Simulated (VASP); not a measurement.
# Driving VASP from ASE on SnSe2

Do ASE scripts that read SnSe2 from different structure formats give one answer, and do several routes find one equilibrium volume? All runs use r2SCAN. Left out of this account: 1 further run (fields: a reference on another mesh). The start is a cell from a database of measured crystal structures.

Program: VASP 6.6.1. Level of theory: r2SCAN; plane waves and PAW (Sn_d, Se). Results are calculated unless marked as measured.

## 1. Set-up

The structure is trigonal, space group P-3m1 (No. 164). The conventional cell has a = 3.811 Å, b = 3.811 Å, c = 6.136 Å, α = 90.00°, β = 90.00°, γ = 120.00°. Nearest to Sn lie 6 Se at 2.68 Å. Nearest to Se lie 3 Sn at 2.68 Å. Farther neighbours and most contacts between anions are not listed.

As a file:

```xyz
3
Lattice="3.8110 0.0000 0.0000 -1.9055 3.3004 0.0000 0.0000 0.0000 6.1360" Properties=species:S:1:pos:R:3 pbc="T T T"
Sn    0.0000    0.0000    0.0000
Se    0.0000    2.2003    1.5279
Se    1.9055    1.1001    4.6081
```

## 2. Self-consistent run (r2SCAN, through ASE)

A single point through ASE, with the structure typed into the script.

The input, run.py:

```python
import numpy as np
from ase.calculators.vasp import Vasp
from ase import Atoms
from ase.dft.bandgap import bandgap

atoms = Atoms(['Sn', 'Se', 'Se'],
              cell=[[3.811, 0.0, 0.0], [-1.9055, 3.30042281, 0.0], [0.0, 0.0, 6.136]],
              scaled_positions=[[0.0, 0.0, 0.0], [0.33333333, 0.66666667, 0.249], [0.66666667, 0.33333333, 0.751]],
              pbc=True)

calc = Vasp(
    xc='r2scan',
    pp='PBE',
    prec='Accurate',
    encut=400,
    ediff=1e-06,
    nelm=100,
    ismear=-1,
    sigma=0.05,
    lreal=False,
    algo='Normal',
    lasph=True,
    nbands=19,
    lorbit=11,
    lwave=False,
    lcharg=False,
    kpar=4,
    isif=2,
    pp_version='64',
    setups={'Sn': '_d', 'Se': ''},
    kpts=(7, 7, 4),
    gamma=True,
    txt='vasp.out',
)
atoms.calc = calc

print("energy (eV):", round(atoms.get_potential_energy(), 6))
print("Fermi level (eV):", round(calc.get_fermi_level(), 4))
print("forces (eV/A):")
print(np.round(atoms.get_forces(), 4))
print("stress (GPa, Voigt, tension positive):", np.round(atoms.get_stress() * 160.21766, 3))
gap, p1, p2 = bandgap(calc, direct=False)
print("gap on the mesh (eV):", round(gap, 4))
```

Potentials, in the order of the species: Sn_d and Se (PBE family, release 64).

On the command line:

```sh
export ASE_VASP_COMMAND="mpirun -np 4 vasp_std"
python run.py
```

The log of the run:

```text
energy (eV): -54.579007
Fermi level (eV): 4.434
forces (eV/A):
[[-0.      0.      0.    ]
 [-0.     -0.      0.5314]
 [ 0.      0.     -0.5314]]
stress (GPa, Voigt, tension positive): [-3.124 -3.124 -4.601 -0.    -0.    -0.   ]
gap on the mesh (eV): 1.0932
```

The job ended after 45 s (4 MPI ranks of Intel Xeon Platinum 8488C (Sapphire Rapids), shared host; peak memory 0.71 GiB).

Lines that name or quote the potential files are left out of all logs, and their timing lines are given in words.

ASE turned this into the INCAR:

```
ENCUT = 400.000000
SIGMA = 0.050000
EDIFF = 1.00e-06
ALGO = Normal
METAGGA = R2SCAN
PREC = Accurate
ISIF = 2
ISMEAR = -1
KPAR = 4
LORBIT = 11
NBANDS = 19
NELM = 100
LASPH = .TRUE.
LCHARG = .FALSE.
LWAVE = .FALSE.
LREAL = .FALSE.
```

The KPOINTS that ASE wrote:

```
KPOINTS created by Atomic Simulation Environment
0
Gamma
7 7 4
0 0 0
```

VASP's own log, vasp.out:

```text
[banner, memory and clock lines left out]
running    4 mpi-ranks, on    1 nodes
 distrk:  each k-point on    1 cores,    4 groups
 distr:  one band on    1 cores,    1 groups

 POSCAR found type information on POSCAR SnSe
 POSCAR found :  2 types and       3 ions
|                                                                             |
|               ----> ADVICE to this user running VASP <----                  |
|                                                                             |
|     You enforced a specific xc type in the INCAR file but a different       |
|     [... a line on the potential file left out ...]
|     I HOPE YOU KNOW WHAT YOU ARE DOING!                                     |
|                                                                             |

 LDA part: xc-table for (None), standard interpolation
 POSCAR, INCAR and KPOINTS ok, starting setup
 FFT: planning ... GRIDC
 FFT: planning ... GRID_SOFT
 FFT: planning ... GRID
 WAVECAR not read
 entering main loop
       N       E                     dE             d eps       ncg     rms          rms(c)
DAV:   1     0.142404022333E+03    0.14240E+03   -0.10888E+04  1073   0.132E+03
DAV:   2    -0.380623251529E+02   -0.18047E+03   -0.17503E+03  1149   0.356E+02
DAV:   3    -0.583516620321E+02   -0.20289E+02   -0.19969E+02  1309   0.111E+02
DAV:   4    -0.589948016863E+02   -0.64314E+00   -0.64219E+00  1274   0.209E+01
DAV:   5    -0.590105921504E+02   -0.15790E-01   -0.15789E-01  1496   0.334E+00    0.611E+00
DAV:   6    -0.545690063873E+02    0.44416E+01   -0.15283E+00  1278   0.185E+01    0.420E+00
DAV:   7    -0.545725150049E+02   -0.35086E-02   -0.23200E-01  1203   0.276E+00    0.136E+00
DAV:   8    -0.545779378958E+02   -0.54229E-02   -0.11728E-02  1214   0.111E+00    0.321E-01
DAV:   9    -0.545789076094E+02   -0.96971E-03   -0.19740E-03  1225   0.317E-01    0.894E-02
DAV:  10    -0.545789696296E+02   -0.62020E-04   -0.21751E-04  1235   0.154E-01    0.418E-02
DAV:  11    -0.545790048496E+02   -0.35220E-04   -0.53487E-05  1169   0.614E-02    0.106E-02
DAV:  12    -0.545790074537E+02   -0.26041E-05   -0.58884E-06  1264   0.202E-02    0.352E-03
DAV:  13    -0.545790077523E+02   -0.29860E-06   -0.67727E-07   688   0.581E-03
   1 F= -.54579008E+02 E0= -.54579007E+02  d E =-.172048E-05
```

Parts of OUTCAR (step 2):

```text
ion  position               nearest neighbor table
   1  0.000  0.000  0.000-   2 2.68   3 2.68   2 2.68   3 2.68   3 2.68   2 2.68
   2  0.333  0.667  0.249-   1 2.68   1 2.68   1 2.68
   3  0.667  0.333  0.751-   1 2.68   1 2.68   1 2.68

  LATTYP: Found a hexagonal cell.
 ALAT       =     3.8110000000
 C/A-ratio  =     1.6100760955

 Subroutine GETGRP returns: Found 12 space group operations
 (whereof 12 operations were pure point group operations)

The static configuration has the point symmetry D_3d.

 Found     28 irreducible k-points:

   k-points           NKPTS =     28   k-points in BZ     NKDIM =     28   number of bands    NBANDS=     19

   dimension x,y,z NGX =    28 NGY =   28 NGZ =   40
   dimension x,y,z NGXF=    56 NGYF=   56 NGZF=   80

   ENCUT  =  400.0 eV  29.40 Ry    5.42 a.u.   6.21  6.21 10.01*2*pi/ulx,y,z

   NELECT =      26.0000    total number of electrons

 k-points in reciprocal lattice and weights: KPOINTS created by Atomic Simulation Env
   0.00000000  0.00000000  0.00000000       0.005
   0.14285714 -0.00000000  0.00000000       0.031
   0.28571429 -0.00000000  0.00000000       0.031
   0.42857143 -0.00000000  0.00000000       0.031
   0.14285714  0.14285714  0.00000000       0.031
   0.28571429  0.14285714  0.00000000       0.061
   0.42857143  0.14285714  0.00000000       0.031
   0.28571429  0.28571429  0.00000000       0.031
   0.00000000  0.00000000  0.25000000       0.010
[...]
0.42857143  0.14285714  0.50000000       0.031
   0.28571429  0.28571429  0.50000000       0.031

 average (electrostatic) potential at core
       1-108.4015       2 -57.7983       3 -57.7983

 E-fermi :   4.4340

 k-point     1 :       0.0000    0.0000    0.0000
  band No.  band energies     occupation
    ...
      9       3.1470      2.00000
     10       3.1470      2.00000
     11       3.4658      2.00000
     12       3.4658      2.00000
     13       3.8798      1.99997
     14       5.4092      0.00000
     15       7.3312      0.00000
     16       8.9307      0.00000
     17       8.9307      0.00000
     18      12.6707      0.00000
    ...

 k-point     2 :       0.1429   -0.0000    0.0000
  band No.  band energies     occupation
    ...
      9       1.4671      2.00000
     10       2.4532      2.00000
     11       2.5757      2.00000
     12       3.7364      2.00000
     13       3.8672      1.99998
     14       6.4691      0.00000
     15       8.0425      0.00000
     16       8.9653      0.00000
     17       9.3309      0.00000
     18      11.9294      0.00000
    ...

 k-point     3 :       0.2857   -0.0000    0.0000
  band No.  band energies     occupation
    ...
      9      -0.0575      2.00000
     10       1.2313      2.00000
     11       1.6455      2.00000
     12       3.5471      2.00000
     13       3.6985      2.00000
     14       5.9659      0.00000
     15       8.4249      0.00000
     16       9.8207      0.00000
     17      10.2944      0.00000
     18      10.9678      0.00000
    ...

  Total        1.5047282      1.5047282      2.2162563     -0.0000000     -0.0000000      0.0000000
  in kB       31.2373918     31.2373918     46.0083527     -0.0000000     -0.0000000      0.0000000
  external PRESSURE =      36.1610454 kB  Pullay stress =       0.0000000 kB

  energy-cutoff  :      400.00
  volume of cell :       77.18
      direct lattice vectors                 reciprocal lattice vectors
     3.811000000  0.000000000  0.000000000     0.262398321  0.151495741  0.000000000
    -1.905500000  3.300422810  0.000000000     0.000000000  0.302991482  0.000000000
     0.000000000  0.000000000  6.136000000     0.000000000  0.000000000  0.162972621

 POSITION                                       TOTAL-FORCE (eV/Angst)
 -----------------------------------------------------------------------------------
      0.00000      0.00000      0.00000        -0.000000      0.000000      0.000000
     -0.00000      2.20028      1.52786        -0.000000     -0.000000      0.531364
      1.90550      1.10014      4.60814         0.000000      0.000000     -0.531364
 -----------------------------------------------------------------------------------
    total drift:                               -0.000000     -0.000000      0.000000

  FREE ENERGIE OF THE ION-ELECTRON SYSTEM (eV)
  ---------------------------------------------------
  free  energy   TOTEN  =       -54.5790077523 eV

  energy  without entropy=      -54.5790060319  energy(sigma->0) =      -54.57900689

 total charge
# of ion       s       p       d       tot
------------------------------------------
    1        1.012   1.089  10.123  12.224
    2        1.479   2.385   0.030   3.894
    3        1.479   2.385   0.030   3.894
--------------------------------------------------
tot          3.970   5.859  10.183  20.012

[... 3 further parts left out ...]
```

The gap is read on the k-mesh alone, so it is an upper bound where the band edges lie off the mesh. The PAW data sets were made with PBE, which is usual practice but a small mismatch for other functionals. At this level the cell is under a pressure of 3.6 GPa, so at these settings it is away from equilibrium.

Numbers from this step:

```yaml
scf_cycles: 13
electrons: 26
bands: 19
irreducible_k_points: 28
symmetry_operations: 12
free_energy_toten: -54.5790 eV
fermi_energy: 4.434 eV
pressure: 3.616 GPa
metallic: no
valence_top_at_k: 0, 0, 0
conduction_bottom_at_k: 0, 0.4286, 0.25
least_direct_gap_at_k: 0, 0, 0
gap_on_the_k_mesh: 1.093 eV
least_direct_gap_on_the_k_mesh: 1.529 eV
```

Force by atom:

| atom | x (eV/Å) | y (eV/Å) | z (eV/Å) | size |
| --- | --- | --- | --- | --- |
| Sn1 | 0.000 | 0.000 | 0.000 | 0.000 |
| Se2 | 0.000 | 0.000 | 0.531 | 0.531 |
| Se3 | 0.000 | 0.000 | -0.531 | 0.531 |

The pressure is 3.62 GPa and the largest force 0.531 eV/Å, so the cell is not at a minimum at these settings.

## 3. Total energy, forces and stress (r2SCAN, through ASE)

The single point through ASE, with the structure read from a CIF with its space group. The mesh changes to 6×6×3, so this is no clean test of the format.

run.py, as its differences from that of step 2:

```diff
@@ -2,9 +2,6 @@
 from ase.calculators.vasp import Vasp
-from ase import Atoms
+from ase.io import read
 from ase.dft.bandgap import bandgap
 
-atoms = Atoms(['Sn', 'Se', 'Se'],
-              cell=[[3.811, 0.0, 0.0], [-1.9055, 3.30042281, 0.0], [0.0, 0.0, 6.136]],
-              scaled_positions=[[0.0, 0.0, 0.0], [0.33333333, 0.66666667, 0.249], [0.66666667, 0.33333333, 0.751]],
-              pbc=True)
+atoms = read('SnSe2.cif')
 
@@ -30,3 +27,3 @@
     setups={'Sn': '_d', 'Se': ''},
-    kpts=(7, 7, 4),
+    kpts=(6, 6, 3),
     gamma=True,
```

The input, SnSe2.cif:

```cif
data_SnSe2
_cell_length_a 3.81100000
_cell_length_b 3.81100000
_cell_length_c 6.13600000
_cell_angle_alpha 90.00000000
_cell_angle_beta 90.00000000
_cell_angle_gamma 120.00000000
_space_group_name_H-M_alt 'P-3m1'
_space_group_name_Hall '-P 3 2"'
_space_group_IT_number 164
loop_
_space_group_symop_operation_xyz
'x,y,z'
'-x,-y,-z'
'-y,x-y,z'
'y,-x+y,-z'
'-x+y,-x,z'
'x-y,x,-z'
'y,x,-z'
'-y,-x,z'
'x-y,-y,-z'
'-x+y,y,z'
'-x,-x+y,-z'
'x,x-y,z'
loop_
_atom_site_label
_atom_site_type_symbol
_atom_site_symmetry_multiplicity
_atom_site_Wyckoff_symbol
_atom_site_fract_x
_atom_site_fract_y
_atom_site_fract_z
_atom_site_occupancy
Sn1 Sn 1 a 0.0000000000 0.0000000000 0.0000000000 1
Se1 Se 2 d 0.3333333333 0.6666666667 0.2490000000 1
```

The log of the run:

```text
energy (eV): -54.56884
Fermi level (eV): 4.4073
forces (eV/A):
[[-0.      0.      0.    ]
 [ 0.      0.      0.5092]
 [-0.      0.     -0.5092]]
stress (GPa, Voigt, tension positive): [-3.163 -3.163 -4.636 -0.    -0.    -0.   ]
gap on the mesh (eV): 1.0601
```

It took 36 s on 4 MPI ranks; peak memory 0.7 GiB; 2.2 min of CPU time.

ASE turned this into the INCAR:

```
ENCUT = 400.000000
SIGMA = 0.050000
EDIFF = 1.00e-06
ALGO = Normal
METAGGA = R2SCAN
PREC = Accurate
ISIF = 2
ISMEAR = -1
KPAR = 4
LORBIT = 11
NBANDS = 19
NELM = 100
LASPH = .TRUE.
LCHARG = .FALSE.
LWAVE = .FALSE.
LREAL = .FALSE.
```

ASE turned this into the KPOINTS:

```
KPOINTS created by Atomic Simulation Environment
0
Gamma
6 6 3
0 0 0
```

vasp.out:

```text
[banner, memory and clock lines left out]
running    4 mpi-ranks, on    1 nodes
 distrk:  each k-point on    1 cores,    4 groups
 distr:  one band on    1 cores,    1 groups

 POSCAR found type information on POSCAR SnSe
 POSCAR found :  2 types and       3 ions
 [... a notice as in an earlier step ...]

 LDA part: xc-table for (None), standard interpolation
 POSCAR, INCAR and KPOINTS ok, starting setup
 FFT: planning ... GRIDC
 FFT: planning ... GRID_SOFT
 FFT: planning ... GRID
 WAVECAR not read
 entering main loop
       N       E                     dE             d eps       ncg     rms          rms(c)
DAV:   1     0.141469257336E+03    0.14147E+03   -0.10836E+04   661   0.131E+03
DAV:   2    -0.380556712255E+02   -0.17952E+03   -0.17412E+03   688   0.352E+02
DAV:   3    -0.583133120975E+02   -0.20258E+02   -0.19412E+02   800   0.111E+02
DAV:   4    -0.589824500427E+02   -0.66914E+00   -0.66758E+00   733   0.215E+01
DAV:   5    -0.590005831534E+02   -0.18133E-01   -0.18130E-01   953   0.366E+00    0.611E+00
DAV:   6    -0.545588299727E+02    0.44418E+01   -0.15334E+00   790   0.185E+01    0.420E+00
DAV:   7    -0.545622379265E+02   -0.34080E-02   -0.23072E-01   733   0.276E+00    0.137E+00
DAV:   8    -0.545677755773E+02   -0.55377E-02   -0.11871E-02   759   0.111E+00    0.319E-01
DAV:   9    -0.545687418834E+02   -0.96631E-03   -0.19627E-03   711   0.317E-01    0.891E-02
DAV:  10    -0.545688039414E+02   -0.62058E-04   -0.21827E-04   768   0.153E-01    0.415E-02
DAV:  11    -0.545688390738E+02   -0.35132E-04   -0.52729E-05   694   0.609E-02    0.107E-02
DAV:  12    -0.545688417130E+02   -0.26393E-05   -0.57371E-06   813   0.197E-02    0.355E-03
DAV:  13    -0.545688419991E+02   -0.28606E-06   -0.64268E-07   416   0.560E-03
   1 F= -.54568842E+02 E0= -.54568840E+02  d E =-.300678E-05
```

OUTCAR, selected parts (step 3):

```text
The static configuration has the point symmetry D_3d.

 Found     17 irreducible k-points:

   k-points           NKPTS =     17   k-points in BZ     NKDIM =     17   number of bands    NBANDS=     19

   NELECT =      26.0000    total number of electrons

 E-fermi :   4.4073

 k-point     1 :       0.0000    0.0000    0.0000
  band No.  band energies     occupation
    ...
      9       3.1499      2.00000
     10       3.1499      2.00000
     11       3.4689      2.00000
     12       3.4689      2.00000
     13       3.8831      1.99994
     14       5.4117      0.00000
     15       7.3331      0.00000
     16       8.9326      0.00000
     17       8.9326      0.00000
     18      12.6720      0.00000
    ...

 k-point     2 :       0.1667   -0.0000    0.0000
  band No.  band energies     occupation
    ...
      9       1.1366      2.00000
     10       2.3094      2.00000
     11       2.3319      2.00000
     12       3.7541      2.00000
     13       3.8448      1.99997
     14       6.5369      0.00000
     15       8.0895      0.00000
     16       9.2335      0.00000
     17       9.4418      0.00000
     18      11.6843      0.00000
    ...

  Total        1.5234729      1.5234729      2.2332083      0.0000000      0.0000000      0.0000000
  in kB       31.6265214     31.6265214     46.3602681      0.0000000      0.0000000      0.0000000
  external PRESSURE =      36.5377703 kB  Pullay stress =       0.0000000 kB

  energy-cutoff  :      400.00
  volume of cell :       77.18
      direct lattice vectors                 reciprocal lattice vectors
     3.811000000  0.000000000  0.000000000     0.262398321  0.151495741  0.000000000
    -1.905500000  3.300422814  0.000000000     0.000000000  0.302991482  0.000000000
     0.000000000  0.000000000  6.136000000     0.000000000  0.000000000  0.162972621

 POSITION                                       TOTAL-FORCE (eV/Angst)
 -----------------------------------------------------------------------------------
      0.00000      0.00000      0.00000        -0.000000      0.000000      0.000000
     -0.00000      2.20028      1.52786         0.000000      0.000000      0.509188
      1.90550      1.10014      4.60814        -0.000000      0.000000     -0.509188
 -----------------------------------------------------------------------------------
    total drift:                                0.000000      0.000000     -0.000000

  FREE ENERGIE OF THE ION-ELECTRON SYSTEM (eV)
  ---------------------------------------------------
  free  energy   TOTEN  =       -54.5688419991 eV

  energy  without entropy=      -54.5688389923  energy(sigma->0) =      -54.56884050

 total charge
# of ion       s       p       d       tot
------------------------------------------
    1        1.011   1.089  10.123  12.223
    2        1.479   2.387   0.030   3.895
    3        1.479   2.387   0.030   3.895
--------------------------------------------------
tot          3.968   5.862  10.183  20.013

[... 4 parts as in an earlier step ...]

[... 7 further parts left out ...]
```

At this level the cell is under a pressure of 3.7 GPa, so at these settings it is away from equilibrium.

A gap read on the k-mesh alone can miss the band edges.

Numbers from this step:

* irreducible k-points: 17
* free energy (TOTEN): -54.5688 eV
* Fermi energy: 4.407 eV
* pressure: 3.654 GPa
* conduction bottom at k: 0.5, 0, 0.3333
* gap on the k-mesh: 1.060 eV

Force by atom:

```
atom  x (eV/Å)  y (eV/Å)  z (eV/Å)   size
 Sn1     0.000     0.000     0.000  0.000
 Se2     0.000     0.000     0.509  0.509
 Se3     0.000     0.000    -0.509  0.509
```

The energy lies +3.39 meV an atom from the first script, on another mesh.

(Continued in part 2 of 3.)

[Lines on the potential files, build, host, timing and source positions are cut from VASP's logs without a mark.]

[Logs are printed without paths, hosts, clocks, repeated set-up lines and the standing remarks that a program may print on its own settings, such as how far it seeks lower states.]

[Hosts, paths, dates, database ids (printed as entryN), source tags and the programs' standing remarks are cut or masked in the printed files.]

[A measured line is paired with the nearest computed mode of its activity, which favours agreement.]

[In band tables of VASP the shares of atoms and orbitals are scaled to a sum of 1 inside the atoms' spheres.]
